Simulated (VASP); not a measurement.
Level of theory: RPBE GGA, VASP's PBE PAW potentials (set 64) (plane waves; VASP).

VASP input:

### INCAR
```
ALGO=Normal
EDIFF=1E-7
EDIFFG=-0.01
ENCUT=520
GGA=RP
IBRION=2
ISIF=4
ISMEAR=0
LASPH=.TRUE.
LCHARG=.FALSE.
LMAXMIX=4
LREAL=.FALSE.
LWAVE=.FALSE.
NELM=100
NSW=30
PREC=Accurate
SIGMA=0.05
SYSTEM=MoSe2
```

**KPOINTS**
```
Regular mesh
0
G
8 8 2
```

### POSCAR
```
MoSe2
1.0
  1.6752249503  -2.9015751695   0.0000000000
  1.6752249503   2.9015751695   0.0000000000
  0.0000000000   0.0000000000  16.9054605829
Mo Se
2 4
Cartesian
  1.6752249503   0.9671936576   4.2263651457
  1.6752249503  -0.9671936576  12.6790954372
  1.6752249503   0.9671936576  14.3516054856
  1.6752249503  -0.9671936576   5.8988751941
  1.6752249503  -0.9671936576   2.5538550973
  1.6752249503   0.9671936576  11.0065853888
```

POTCAR, in this order: Mo_sv Se (PBE.64 set). Program: vasp_std.

The run wrote:

### OUTCAR
```
 ion  position               nearest neighbor table
   1  0.333  0.667  0.250-   4 2.56   5 2.56   4 2.56   5 2.56   4 2.56   5 2.56
   2  0.667  0.333  0.750-   3 2.56   6 2.56   3 2.56   6 2.56   3 2.56   6 2.56
   3  0.333  0.667  0.849-   2 2.56   2 2.56   2 2.56
   4  0.667  0.333  0.349-   1 2.56   1 2.56   1 2.56
   5  0.667  0.333  0.151-   1 2.56   1 2.56   1 2.56
   6  0.333  0.667  0.651-   2 2.56   2 2.56   2 2.56
  LATTYP: Found a hexagonal cell.
 ALAT       =     3.3504502829
 C/A-ratio  =     5.0457279337
 Subroutine PRICEL returns:
 Original cell was already a primitive cell.
 Subroutine GETGRP returns: Found 24 space group operations
The static configuration has the point symmetry D_3d.
 The point group associated with its full space group is D_6h.
The dynamic configuration has the point symmetry D_3d.
 Subroutine INISYM returns: Found 24 space group operations
 Subroutine IBZKPT returns following result:
 Found     20 irreducible k-points:

 Following reciprocal coordinates:
            Coordinates               Weight
  0.000000  0.000000  0.000000      1.000000
  0.125000  0.000000  0.000000      6.000000
  0.250000  0.000000  0.000000      6.000000
  0.375000  0.000000  0.000000      6.000000
  0.500000  0.000000  0.000000      3.000000
  0.125000  0.125000  0.000000      6.000000
  0.250000  0.125000  0.000000     12.000000
  0.375000  0.125000  0.000000     12.000000
  0.250000  0.250000  0.000000      6.000000
  0.375000  0.250000  0.000000      6.000000
  0.000000  0.000000  0.500000      1.000000
  0.125000  0.000000  0.500000      6.000000
  0.250000  0.000000  0.500000      6.000000
  0.375000  0.000000  0.500000      6.000000
  0.500000  0.000000  0.500000      3.000000
  0.125000  0.125000  0.500000      6.000000
  0.250000  0.125000  0.500000     12.000000
  0.375000  0.125000  0.500000     12.000000
...
```

**OSZICAR**
```
       N       E                     dE             d eps       ncg     rms          rms(c)
DAV:   1     0.431002863781E+03    0.43100E+03   -0.28193E+04  1472   0.150E+03
DAV:   2    -0.116969513457E+02   -0.44270E+03   -0.43283E+03  1567   0.357E+02
DAV:   3    -0.388477513986E+02   -0.27151E+02   -0.26939E+02  1581   0.751E+01
DAV:   4    -0.395788144282E+02   -0.73106E+00   -0.72855E+00  1596   0.117E+01
DAV:   5    -0.395971927004E+02   -0.18378E-01   -0.18368E-01  1663   0.174E+00    0.228E+01
DAV:   6    -0.384311743648E+02    0.11660E+01   -0.19169E+01  1401   0.216E+01    0.754E+00
DAV:   7    -0.379353043410E+02    0.49587E+00   -0.11602E+01  1436   0.152E+01    0.642E+00
DAV:   8    -0.375696259976E+02    0.36568E+00   -0.16122E+00  1630   0.652E+00    0.146E+00
DAV:   9    -0.375690507280E+02    0.57527E-03   -0.16057E-01  1668   0.191E+00    0.928E-01
DAV:  10    -0.375627590624E+02    0.62917E-02   -0.34345E-02  1741   0.102E+00    0.161E-01
DAV:  11    -0.375621405173E+02    0.61855E-03   -0.21749E-03  1513   0.270E-01    0.556E-02
DAV:  12    -0.375618353753E+02    0.30514E-03   -0.97893E-04  1516   0.184E-01    0.354E-02
DAV:  13    -0.375617388669E+02    0.96508E-04   -0.24174E-04  1530   0.753E-02    0.118E-02
DAV:  14    -0.375617361209E+02    0.27459E-05   -0.33090E-05  1692   0.319E-02    0.453E-03
DAV:  15    -0.375617353306E+02    0.79037E-06   -0.20789E-06  1475   0.695E-03    0.344E-03
DAV:  16    -0.375617354002E+02   -0.69683E-07   -0.72606E-07  1389   0.517E-03
   1 F= -.37561735E+02 E0= -.37561735E+02  d E =-.375617E+02
       N       E                     dE             d eps       ncg     rms          rms(c)
DAV:   1    -0.375618006061E+02   -0.65276E-04   -0.35192E-03  1429   0.350E-01    0.485E-02
DAV:   2    -0.375617814564E+02    0.19150E-04   -0.23843E-04  1510   0.708E-02    0.228E-02
DAV:   3    -0.375617760009E+02    0.54555E-05   -0.60926E-05  1740   0.402E-02    0.190E-02
DAV:   4    -0.375617720876E+02    0.39133E-05   -0.12756E-05  1678   0.170E-02    0.820E-03
DAV:   5    -0.375617715512E+02    0.53645E-06   -0.19511E-06  1457   0.612E-03    0.252E-03
DAV:   6    -0.375617713052E+02    0.24596E-06   -0.38229E-07  1334   0.270E-03    0.759E-04
DAV:   7    -0.375617712918E+02    0.13461E-07   -0.14037E-07  1161   0.147E-03
   2 F= -.37561771E+02 E0= -.37561771E+02  d E =-.358915E-04
```

### OUTCAR
```
------------------------ aborting loop because EDIFF is reached ----------------------------------------
  FORCE on cell =-STRESS in cart. coord.  units (eV):
  Direction    XX          YY          ZZ          XY          YZ          ZX
  --------------------------------------------------------------------------------------
  Total        0.0029835      0.0029835      0.0541325     -0.0000000      0.0000000     -0.0000000
  in kB        0.0290850      0.0290850      0.5277211     -0.0000000      0.0000000     -0.0000000
  external PRESSURE =       0.1952970 kB  Pullay stress =       0.0000000 kB
  volume of cell :      164.35
      direct lattice vectors                 reciprocal lattice vectors
     1.675430205 -2.901930681  0.000000000     0.298430814 -0.172299085 -0.000000000
     1.675430205  2.901930681  0.000000000     0.298430814  0.172299085 -0.000000000
     0.000000000  0.000000000 16.901318709     0.000000000  0.000000000  0.059166981
  FREE ENERGIE OF THE ION-ELECTRON SYSTEM (eV)
  ---------------------------------------------------
  free  energy   TOTEN  =       -37.5617712918 eV

  energy  without entropy=      -37.5617712917  energy(sigma->0) =      -37.56177129

 reached required accuracy - stopping structural energy minimisation
```
(Selected blocks of OUTCAR.)

### CONTCAR
```
MoSe2
   1.00000000000000
     1.6754302049033332   -2.9019306808242558    0.0000000000000000
     1.6754302049033332    2.9019306808242558    0.0000000000000000
     0.0000000000000000    0.0000000000000000   16.9013187088814689
  Mo              Se
     2     4
Direct
     0.3333330000000032    0.6666669999999968    0.2500000000000000
     0.6666669999999968    0.3333330000000032    0.7500000000000000
     0.3333330000000032    0.6666669999999968    0.8488803393087284
     0.6666669999999968    0.3333330000000032    0.3488803393087284
     0.6666669999999968    0.3333330000000032    0.1511196606912716
     0.3333330000000032    0.6666669999999968    0.6511196606912716
```

Without a dispersion term in the relaxation, distances and binding between the weakly bound layers, chains or molecules are unreliable, and so is what depends on them.

The compound is MoSe2 in the 2H layered structure. This run relaxes it. Symmetry was kept, so distortions that lower it aren't found.
